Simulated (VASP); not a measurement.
# The (0 0 1) face of WS2: relaxation and electronic structure, part 3 of 4

Aim: model the (0 0 1) face of WS2 by a slab and find how far its highest filled level lies below the vacuum. The start is a cell from a database of measured crystal structures.

VASP 6.6.1, plane waves and PAW; the level of theory is named at each step.

So far. Step 2 (The bulk reference): Energy at zero smearing: -25.29745 eV. Step 3 (Relaxing the slab): The run ended after 7 ionic steps, 0.006 eV below its first step, once the forces on the free atoms met EDIFFG = -0.03.

**4. Vacuum level and density of states**

Level of this step: PBEsol, no spin polarisation; plane waves and PAW (S, W) (VASP).

A static run writes the electrostatic potential without exchange and correlation (LVHAR), which is flat in the vacuum and gives the level to count from. The dipole correction cancels the field that unlike faces would set up across the vacuum.

The input, INCAR:

```
SYSTEM = WS2
PREC = Normal
ENCUT = 300
EDIFF = 1E-06
NELM = 120
ISMEAR = 0
SIGMA = 0.05
LREAL = .FALSE.
ALGO = Fast
GGA = PS
NBANDS = 34
LORBIT = 11
LWAVE = .TRUE.
LCHARG = .TRUE.
IDIPOL = 3
LDIPOL = .TRUE.
DIPOL = 0.5 0.5 0.5
LVHAR = .TRUE.
LVACPOTAV = .TRUE.
LELF = .TRUE.
NEDOS = 1500
```

The input, POSCAR:

```
WS2
1.0
    3.1580007685      0.0000000000      0.0000000000
   -1.5790003843      2.7349088908      0.0000000000
    0.0000000000      0.0000000000     24.2936853070
S W
4 2
Direct
    0.3333333300      0.6666666700      0.3087222000
    0.3333333300      0.6666666700      0.4375768900
    0.0000000000      0.0000000000      0.5629017110
    0.0000000000      0.0000000000      0.6914076433
    0.6666666700      0.3333333300      0.3739233300
    0.3333333300      0.6666666700      0.6271944078
```

The input, KPOINTS:

```
Automatic mesh
0
Gamma
10 10 1
0 0 0
```

PAW data sets: S and W (PBE family, release 64).

Launch:

```sh
> mpirun -np 2 vasp_std
```

Output:

```text
[banner, memory and clock lines left out]
running    2 mpi-ranks, on    1 nodes
 distrk:  each k-point on    2 cores,    1 groups
 distr:  one band on    1 cores,    2 groups

 POSCAR found type information on POSCAR S W
 POSCAR found :  2 types and       6 ions
 [... a notice as in an earlier step ...]

 LDA part: xc-table for (Slater+PW92), standard interpolation
 POSCAR, INCAR and KPOINTS ok, starting setup
 FFT: planning ... GRIDC
 FFT: planning ... GRID_SOFT
 FFT: planning ... GRID
 WAVECAR not read
 entering main loop
       N       E                     dE             d eps       ncg     rms          rms(c)
DAV:   1     0.155622279406E+03    0.15562E+03   -0.10406E+04   960   0.557E+02
DAV:   2    -0.369357512114E+02   -0.19256E+03   -0.18383E+03  1278   0.166E+02
DAV:   3    -0.529167119413E+02   -0.15981E+02   -0.15718E+02  1168   0.489E+01
DAV:   4    -0.532899753134E+02   -0.37326E+00   -0.37258E+00  1280   0.843E+00
DAV:   5    -0.533001992829E+02   -0.10224E-01   -0.10222E-01  1248   0.132E+00    0.436E+01
RMM:   6    -0.509694073830E+02    0.23308E+01   -0.43855E+00  1038   0.699E+00    0.186E+01
RMM:   7    -0.506149902880E+02    0.35442E+00   -0.15196E+00  1053   0.458E+00    0.925E+00
RMM:   8    -0.505976487224E+02    0.17342E-01   -0.55943E-01  1191   0.289E+00    0.143E+00
RMM:   9    -0.505789962573E+02    0.18652E-01   -0.80830E-02  1148   0.161E+00    0.196E+00
RMM:  10    -0.505802061467E+02   -0.12099E-02   -0.16265E-02  1224   0.493E-01    0.147E+00
RMM:  11    -0.505801578025E+02    0.48344E-04   -0.25550E-03  1244   0.242E-01    0.115E+00
RMM:  12    -0.505800824502E+02    0.75352E-04   -0.12852E-03  1209   0.123E-01    0.411E-01
RMM:  13    -0.505800542309E+02    0.28219E-04   -0.33934E-04  1218   0.729E-02    0.398E-01
RMM:  14    -0.505801065892E+02   -0.52358E-04   -0.21017E-04  1171   0.527E-02    0.144E-01
RMM:  15    -0.505801394259E+02   -0.32837E-04   -0.65613E-05  1299   0.287E-02    0.592E-02
RMM:  16    -0.505801877637E+02   -0.48338E-04   -0.12639E-05  1186   0.141E-02    0.395E-02
RMM:  17    -0.505802338145E+02   -0.46051E-04   -0.21393E-05  1265   0.143E-02    0.580E-02
RMM:  18    -0.505802424474E+02   -0.86330E-05   -0.34723E-06  1101   0.686E-03    0.524E-02
RMM:  19    -0.505802645091E+02   -0.22062E-04   -0.23824E-06  1034   0.436E-03    0.326E-02
RMM:  20    -0.505802820365E+02   -0.17527E-04   -0.77475E-07   953   0.303E-03    0.538E-03
RMM:  21    -0.505802958613E+02   -0.13825E-04   -0.36029E-07   881   0.199E-03    0.502E-03
RMM:  22    -0.505803038352E+02   -0.79738E-05   -0.25433E-07   861   0.153E-03    0.124E-02
RMM:  23    -0.505803056185E+02   -0.17834E-05   -0.45814E-08   609   0.876E-04    0.824E-03
RMM:  24    -0.505803069298E+02   -0.13113E-05   -0.43675E-08   624   0.829E-04    0.401E-03
RMM:  25    -0.505803070818E+02   -0.15198E-06   -0.24439E-08   544   0.769E-04
|                                                                             |
|           W    W    AA    RRRRR   N    N  II  N    N   GGGG   !!!           |
|           W    W   A  A   R    R  NN   N  II  NN   N  G    G  !!!           |
|           W    W  A    A  R    R  N N  N  II  N N  N  G       !!!           |
|           W WW W  AAAAAA  RRRRR   N  N N  II  N  N N  G  GGG   !            |
|           WW  WW  A    A  R   R   N   NN  II  N   NN  G    G                |
|           W    W  A    A  R    R  N    N  II  N    N   GGGG   !!!           |
|                                                                             |
|     Did not find any points to average over, which means that no vacuum     |
|     field-free region was found. Please increase the size of  your cell     |
|     in the dimension of the dipole correction to obtain accurate            |
|     workfunction values.                                                    |
|                                                                             |

   1 F= -.50580307E+02 E0= -.50580307E+02  d E =-.878889E-11
 writing wavefunctions
```

Run time: 34 s. Hardware: 2 MPI ranks of AMD EPYC 7R43, shared host; peak memory 0.23 GiB; 52 s of CPU time.

OUTCAR, selected parts (step 4):

```text
The static configuration has the point symmetry C_3v.

 Found     14 irreducible k-points:

   k-points           NKPTS =     14   k-points in BZ     NKDIM =     14   number of bands    NBANDS=     34

   NELECT =      36.0000    total number of electrons

 dipolmoment           0.000000      0.000000     -0.001841 electrons x Angstroem

 E-fermi :   0.6940

 k-point     1 :       0.0000    0.0000    0.0000
  band No.  band energies     occupation
    ...
     14      -1.5811      2.00000
     15      -1.5153      2.00000
     16      -1.5153      2.00000
     17      -0.2619      2.00000
     18       0.4862      2.00000
     19       2.9607      0.00000
     20       2.9607      0.00000
     21       3.0132      0.00000
     22       3.0132      0.00000
     23       3.1407      0.00000
    ...

 k-point     2 :       0.1000    0.0000    0.0000
  band No.  band energies     occupation
    ...
     14      -1.7724      2.00000
     15      -1.4718      2.00000
     16      -1.1181      2.00000
     17      -0.3026      2.00000
     18       0.2617      2.00000
     19       2.7367      0.00000
     20       2.8146      0.00000
     21       2.8640      0.00000
     22       2.9739      0.00000
     23       3.0210      0.00000
    ...

  Total       -1.3431926     -1.3431926     -0.4499374      0.0000000      0.0000000      0.0000000
  in kB      -10.2565280    -10.2565280     -3.4356915      0.0000000      0.0000000      0.0000000
  external PRESSURE =      -7.9829158 kB  Pullay stress =       0.0000000 kB

 POSITION                                       TOTAL-FORCE (eV/Angst)
 -----------------------------------------------------------------------------------
     -0.00000      1.82327      7.50000         0.000000     -0.000000      0.381203
     -0.00000      1.82327     10.63036        -0.000000      0.000000      0.211590
      0.00000      0.00000     13.67496         0.000000     -0.000000      0.023249
      0.00000      0.00000     16.79684        -0.000000      0.000000      0.022564
      1.57900      0.91164      9.08398         0.000000     -0.000000     -0.633920
     -0.00000      1.82327     15.23686         0.000000     -0.000000     -0.004686
 -----------------------------------------------------------------------------------
    total drift:                                0.000019     -0.000005      0.000900

  FREE ENERGIE OF THE ION-ELECTRON SYSTEM (eV)
  ---------------------------------------------------
  free  energy   TOTEN  =       -50.5803070818 eV

  energy  without entropy=      -50.5803070818  energy(sigma->0) =      -50.58030708

 vacuum level on the upper side and lower side of the slab         5.750         5.789

 total charge
# of ion       s       p       d       tot
------------------------------------------
    1        1.354   2.342   0.000   3.696
    2        1.353   2.357   0.000   3.709
    3        1.355   2.348   0.000   3.702
    4        1.353   2.353   0.000   3.706
    5        0.566   0.722   4.365   5.652
    6        0.567   0.724   4.371   5.663
--------------------------------------------------
tot          6.547  10.846   8.736  26.129

[... 6 parts as in an earlier step ...]

[... 6 further parts left out ...]
```

This step gave:

```yaml
electronic_cycles: 25
fermi_energy: 0.694 eV
dipole_moment: 0, 0, -0.001841 e·Å
vacuum_levels: 5.75, 5.789 eV
ionisation_potential: 5.264 eV
electron_affinity: 3.782 eV
least_direct_gap_on_the_k_mesh: 2.167 eV
```

The density of states has structure finer than the step of the table below, so its rows give means over 1 eV, whole bins alone (the curve runs from -12.0 to 9.48 eV). Peaks (eV: height): total -4.8: 11.5, -3.9: 11.5, 2.3: 13.5, 2.5: 11.7; S p -4.8: 3.58, -3.9: 4.36, -2.7: 4.01, -2.4: 3.76; W s -6.4: 0.836, -5.0: 0.850, 6.3: 0.947, 7.4: 0.805; W p -4.8: 0.577, -2.5: 0.724, 7.7: 0.557, 7.9: 0.546; W d -1.3: 4.47, 2.3: 7.97, 2.6: 6.81, 2.8: 7.14.

The density of states by energy, zero at the valence-band top; means over each step; values in states/eV/cell:

| energy (eV) | total | S p | W s | W p | W d |
| --- | --- | --- | --- | --- | --- |
| -8 | 0 | 0 | 0 | 0 | 0 |
| -7 | 1.34 | 0.384 | 0.192 | 0.0361 | 0.202 |
| -6 | 4.33 | 1.34 | 0.244 | 0.137 | 1.10 |
| -5 | 4.61 | 1.44 | 0.260 | 0.208 | 1.04 |
| -4 | 5.07 | 1.81 | 0.0446 | 0.201 | 1.56 |
| -3 | 4.35 | 1.60 | 0.0261 | 0.186 | 1.39 |
| -2 | 4.65 | 2.02 | 0.0171 | 0.296 | 0.881 |
| -1 | 3.47 | 0.662 | 0.0285 | 0.0943 | 1.92 |
| 0 | 0.150 | 0.0320 | 0.00357 | 0.00115 | 0.0821 |
| 1 | 0.134 | 0.0216 | 7.0e-4 | 0.00154 | 0.0650 |
| 2 | 5.58 | 0.937 | 0.0505 | 0.0607 | 3.25 |
| 3 | 6.06 | 0.918 | 0.0580 | 0.0621 | 3.50 |
| 4 | 3.02 | 0.722 | 0.0106 | 0.0176 | 1.36 |
| 5 | 2.18 | 0.262 | 0.203 | 0.0325 | 0.634 |
| 6 | 2.72 | 0.183 | 0.327 | 0.0670 | 0.141 |
| 7 | 3.50 | 0.271 | 0.320 | 0.161 | 0.167 |
| 8 | 4.44 | 0.255 | 0.103 | 0.298 | 0.225 |

The planar average of the electrostatic potential oscillates, so the rows of the table below give means over windows of 1 Å about each position, cut where the curve ends. Its maxima inside the range that stand out by 2 % of the span (Å: eV): 8.3: -6.01, 9.8: -6.59, 12.1: 4.33, 14.5: -6.40, 16.0: -6.39. Its minima: 7.5: -15.1, 9.1: -10.3, 10.6: -15.2, 13.7: -15.2, 15.2: -10.3, 16.8: -15.2.

Zero at the Fermi level. Planar average of the electrostatic potential against height; means over each step:

| height (Å) | planar average of the electrostatic potential (eV) |
| --- | --- |
| 0 | 5.09 |
| 1 | 5.10 |
| 2 | 5.10 |
| 3 | 5.10 |
| 4 | 5.10 |
| 5 | 5.07 |
| 6 | 4.43 |
| 7 | -6.02 |
| 8 | -9.90 |
| 9 | -9.28 |
| 10 | -9.37 |
| 11 | -8.33 |
| 12 | 3.75 |
| 13 | -2.98 |
| 14 | -11.5 |
| 15 | -9.02 |
| 16 | -8.45 |
| 17 | -10.7 |
| 18 | 3.32 |
| 19 | 4.99 |
| 20 | 5.06 |
| 21 | 5.06 |
| 22 | 5.06 |
| 23 | 5.06 |
| 24 | 5.06 |

Density of states in the PAW spheres, an atom over height of the layer and energy from the Fermi level.

Ten even steps from '0' (0.00 states/eV) to '9' (1.36 states/eV), each cell a mean:
```
000000
000000
000000
030020
171171
192191
332243
443333
685576
252363
141131
494484
353363
242242
484484
232242
232121
252262
252262
121121
000000
000000
```
Columns: height of the layer (Å) from 7.5 to 16.8 (not evenly spaced); rows upwards: energy from the Fermi level (eV) from -7.9 to 0.5.

Force by atom:

| atom | x (eV/Å) | y (eV/Å) | z (eV/Å) | size |
| --- | --- | --- | --- | --- |
| S1 | 0.000 | 0.000 | 0.381 | 0.381 |
| S2 | 0.000 | 0.000 | 0.212 | 0.212 |
| S3 | 0.000 | 0.000 | 0.023 | 0.023 |
| S4 | 0.000 | 0.000 | 0.023 | 0.023 |
| W5 | 0.000 | 0.000 | -0.634 | 0.634 |
| W6 | 0.000 | 0.000 | -0.005 | 0.005 |

Electrostatic potential energy in the ca plane at fractional y = 0.667, with atoms of S and W within 0.2 Å of it. With pseudopotentials it is smooth inside the atoms' cores, unlike the true potential.

Values in eV, 5 rows by 16 columns, each cell a mean:
```
  6   6   6   6   6   6   5   2  -8  -9   2   5   4  -5  -1  -1
  6   6   6   6   6   6   3  -4  -6  -6  -5   3   4  -2  -5  -8
  6   6   6   6   6   6  -9 -56  -7  -6 -56  -9   5   2 -16 -24
  6   6   6   6   6   5 -14 -69  -9  -8 -69 -15   5   2 -19 -28
  6   6   6   6   6   6   1 -17  -5  -5 -17   0   4   0  -9 -14
```
Columns run along c (16.0 Å, from fractional 0.01 to 0.67 of the cell; values clipped at the 3rd and 97th percentile), rows up along a (3.2 Å). Atoms in or near the plane, at fractional coordinates: S at (0.31, 0.33), S at (0.44, 0.33), W at (0.63, 0.33).

ELF in the ca plane at fractional y = 0.667, with atoms of S and W within 0.2 Å of it. It is the smooth field of the valence electrons, not physical close to the nuclei.

Values, 5 rows by 16 columns, each cell a mean:
```
0.00 0.00 0.00 0.00 0.00 0.02 0.11 0.27 0.19 0.19 0.26 0.08 0.41 0.75 0.52 0.41
0.00 0.00 0.00 0.00 0.01 0.19 0.50 0.64 0.34 0.35 0.64 0.36 0.27 0.66 0.39 0.28
0.00 0.00 0.00 0.00 0.01 0.49 0.89 0.70 0.49 0.52 0.71 0.79 0.08 0.27 0.15 0.07
0.00 0.00 0.00 0.00 0.01 0.56 0.91 0.60 0.49 0.52 0.61 0.84 0.08 0.21 0.13 0.05
0.00 0.00 0.00 0.00 0.00 0.28 0.70 0.77 0.42 0.44 0.77 0.54 0.19 0.55 0.31 0.21
```
Columns run along c (16.0 Å, from fractional 0.01 to 0.67 of the cell), rows up along a (3.2 Å). Atoms in or near the plane, at fractional coordinates: S at (0.31, 0.33), S at (0.44, 0.33), W at (0.63, 0.33).

Valence density in the ca plane at fractional y = 0.667, with atoms of S and W within 0.2 Å of it. It is the smooth field of the valence electrons, not physical close to the nuclei.

Ten even steps from '0' (0.0 e/Å³) to '9' (1.1 e/Å³), each cell a mean:
```
00000000000000000001222333222110000245432223
00000000000000000001122333222110000245532223
00000000000000000013443333344421000123433333
00000000000000000258996323489973100012334554
00000000000000000388488423595596200001245665
00000000000000000398278423694496200001245665
00000000000000000269996323589984100012344554
00000000000000000024554333345431000123333333
```
Columns run along c (16.0 Å, from fractional 0.01 to 0.67 of the cell), rows up along a (3.2 Å). Atoms in or near the plane, at fractional coordinates: S at (0.31, 0.33), S at (0.44, 0.33), W at (0.63, 0.33).

The density of states holds every band computed, so its fall toward the upper end of the range is no gap.

The map of layer states is cut here 0.5 eV above the Fermi level, so it leaves out the states above that.

The vacuum levels are read from the flat parts of the potential; the two faces differ by 0.04 eV, the step that the slab's dipole of -0.002 e·Å makes.

The program found no field-free point at its default tolerance, but its printed level agrees with the flat part of the planar average.

**5. The slab in a field, field -0.1**

A field across the slab, with the atoms held, gives the electronic response: the dipole changes linearly with the field, and the energy has a linear term from the slab's own dipole and a quadratic one from its polarisability.

The input, INCAR:

```
SYSTEM = WS2
PREC = Normal
ENCUT = 300
EDIFF = 1E-06
NELM = 120
ISMEAR = 0
SIGMA = 0.05
LREAL = .FALSE.
ALGO = Fast
GGA = PS
NBANDS = 24
LORBIT = 11
LWAVE = .FALSE.
LCHARG = .FALSE.
KPAR = 2
IDIPOL = 3
LDIPOL = .TRUE.
DIPOL = 0.5 0.5 0.5
EFIELD = -0.1
LVHAR = .TRUE.
```

POSCAR is that of step 4.

KPOINTS is that of step 4.

Launch:

```sh
> mpirun -np 2 vasp_std
```

Output:

```text
[... set-up lines as in an earlier step ...]
 entering main loop
       N       E                     dE             d eps       ncg     rms          rms(c)
DAV:   1     0.189102741765E+03    0.18910E+03   -0.10994E+04   672   0.790E+02
DAV:   2    -0.335592076068E+02   -0.22266E+03   -0.21647E+03   960   0.212E+02
DAV:   3    -0.527823171416E+02   -0.19223E+02   -0.19061E+02   896   0.701E+01
DAV:   4    -0.533082313982E+02   -0.52591E+00   -0.52387E+00   992   0.128E+01
DAV:   5    -0.533215980963E+02   -0.13367E-01   -0.13359E-01   896   0.197E+00    0.436E+01
RMM:   6    -0.508838617665E+02    0.24377E+01   -0.82508E+00   747   0.119E+01    0.178E+01
RMM:   7    -0.505578139631E+02    0.32605E+00   -0.20604E+00   758   0.732E+00    0.863E+00
RMM:   8    -0.506038570394E+02   -0.46043E-01   -0.81883E-01   823   0.428E+00    0.190E+00
RMM:   9    -0.505828876749E+02    0.20969E-01   -0.13214E-01   804   0.238E+00    0.159E+00
RMM:  10    -0.505819364572E+02    0.95122E-03   -0.42605E-02   856   0.947E-01    0.129E+00
RMM:  11    -0.505826877799E+02   -0.75132E-03   -0.90976E-03   907   0.465E-01    0.394E-01
RMM:  12    -0.505827682977E+02   -0.80518E-04   -0.25783E-03   966   0.204E-01    0.228E-01
RMM:  13    -0.505826734892E+02    0.94808E-04   -0.94324E-04   864   0.139E-01    0.206E-01
RMM:  14    -0.505827380308E+02   -0.64542E-04   -0.20179E-04   900   0.778E-02    0.438E-02
RMM:  15    -0.505827937711E+02   -0.55740E-04   -0.71227E-05   891   0.404E-02    0.301E-02
RMM:  16    -0.505828452201E+02   -0.51449E-04   -0.26133E-05   883   0.230E-02    0.248E-02
RMM:  17    -0.505828793414E+02   -0.34121E-04   -0.12525E-05   804   0.141E-02    0.221E-02
RMM:  18    -0.505828920762E+02   -0.12735E-04   -0.46205E-06   651   0.810E-03    0.190E-02
RMM:  19    -0.505829221758E+02   -0.30100E-04   -0.23383E-06   596   0.620E-03    0.463E-03
RMM:  20    -0.505829254084E+02   -0.32326E-05   -0.68100E-07   512   0.438E-03    0.432E-03
RMM:  21    -0.505829373849E+02   -0.11976E-04   -0.54090E-07   527   0.316E-03    0.486E-03
RMM:  22    -0.505829410726E+02   -0.36877E-05   -0.22241E-07   375   0.184E-03    0.375E-03
RMM:  23    -0.505829418985E+02   -0.82586E-06   -0.10512E-07   303   0.152E-03
   1 F= -.50582942E+02 E0= -.50582942E+02  d E =-.441103E-11
```

Elapsed: 23 s, on 2 MPI ranks; peak memory 0.25 GiB.

OUTCAR, selected parts (step 5):

```text
   NELECT =      36.0000    total number of electrons

 dipolmoment           0.000000      0.000000     -0.050897 electrons x Angstroem

 E-fermi :   0.6976

 k-point     1 :       0.0000    0.0000    0.0000
  band No.  band energies     occupation
    ...
     14      -1.5690      2.00000
     15      -1.5402      2.00000
     16      -1.5402      2.00000
     17      -0.2584      2.00000
     18       0.4856      2.00000
     19       2.9446      0.00000
     20       2.9479      0.00000
     21       3.0291      0.00000
     22       3.0432      0.00000
     23       3.1459      0.00000
    ...

  Total       -1.3411902     -1.3411902     -0.4534728      0.0000000      0.0000000      0.0000000
  in kB      -10.2412382    -10.2412382     -3.4626877      0.0000000      0.0000000      0.0000000
  external PRESSURE =      -7.9817214 kB  Pullay stress =       0.0000000 kB

 POSITION                                       TOTAL-FORCE (eV/Angst)
 -----------------------------------------------------------------------------------
     -0.00000      1.82327      7.50000        -0.000000      0.000000      0.383348
     -0.00000      1.82327     10.63036         0.000000      0.000000      0.216383
      0.00000      0.00000     13.67496         0.000000     -0.000000      0.026992
      0.00000      0.00000     16.79684         0.000000     -0.000000      0.025926
      1.57900      0.91164      9.08398         0.000000     -0.000000     -0.640375
     -0.00000      1.82327     15.23686         0.000000     -0.000000     -0.012275
 -----------------------------------------------------------------------------------
    total drift:                                0.000019     -0.000005      0.001052

  FREE ENERGIE OF THE ION-ELECTRON SYSTEM (eV)
  ---------------------------------------------------
  free  energy   TOTEN  =       -50.5829418985 eV

  energy  without entropy=      -50.5829418985  energy(sigma->0) =      -50.58294190

 vacuum level on the upper side and lower side of the slab         6.411         5.137

[... 8 parts as in an earlier step ...]

[... 9 further parts left out ...]
```

Numbers from this step:

```yaml
electronic_cycles: 23
free_energy_toten: -50.5829 eV
fermi_energy: 0.6976 eV
dipole_moment: 0, 0, -0.05090 e·Å
gap_on_the_k_mesh: 1.483 eV
least_direct_gap_on_the_k_mesh: 2.193 eV
```

The planar average of the electrostatic potential oscillates, so the rows of the table below give means over windows of 1 Å about each position, cut where the curve ends. Its maxima inside the range that stand out by 2 % of the span (Å: eV): 5.2: 4.88, 8.3: -6.07, 9.8: -6.64, 12.1: 4.33, 14.5: -6.36, 16.0: -6.34. Its minima: 0.5: 4.44, 7.5: -15.1, 9.1: -10.3, 10.6: -15.2, 13.7: -15.1, 15.2: -10.2, 16.8: -15.1.

Zero at the Fermi level. Table of planar average of the electrostatic potential by height; means over each step:

| height (Å) | planar average of the electrostatic potential (eV) |
| --- | --- |
| 0 | 4.65 |
| 1 | 4.49 |
| 2 | 4.59 |
| 3 | 4.69 |
| 4 | 4.79 |
| 5 | 4.86 |
| 6 | 4.31 |
| 7 | -6.09 |
| 8 | -9.96 |
| 9 | -9.33 |
| 10 | -9.42 |
| 11 | -8.37 |
| 12 | 3.74 |
| 13 | -2.96 |
| 14 | -11.5 |
| 15 | -8.98 |
| 16 | -8.40 |
| 17 | -10.7 |
| 18 | 3.41 |
| 19 | 5.16 |
| 20 | 5.33 |
| 21 | 5.43 |
| 22 | 5.53 |
| 23 | 5.63 |
| 24 | 5.64 |

Force by atom:

| atom | x (eV/Å) | y (eV/Å) | z (eV/Å) | size |
| --- | --- | --- | --- | --- |
| S1 | 0.000 | 0.000 | 0.383 | 0.383 |
| S2 | 0.000 | 0.000 | 0.216 | 0.216 |
| S3 | 0.000 | 0.000 | 0.027 | 0.027 |
| S4 | 0.000 | 0.000 | 0.026 | 0.026 |
| W5 | 0.000 | 0.000 | -0.640 | 0.640 |
| W6 | 0.000 | 0.000 | -0.012 | 0.012 |

VASP counts the dipole in electrons times Å, so a positive number points the physical dipole along −c. A positive EFIELD is likewise a physical field along −c.

Energy at zero smearing: -50.58294 eV.

[end of part 3 of 4]

[Lines on the potential files, build, host, timing and source positions are cut from VASP's logs without a mark.]

[Logs are printed without paths, hosts, clocks, repeated set-up lines and the standing remarks that a program may print on its own settings, such as how far it seeks lower states.]

[Hosts, paths, dates, database ids (printed as entryN), source tags and the programs' standing remarks are cut or masked in the printed files.]

[In band tables of VASP the shares of atoms and orbitals are scaled to a sum of 1 inside the atoms' spheres.]

[Runs that stopped without an error message from VASP are left out.]
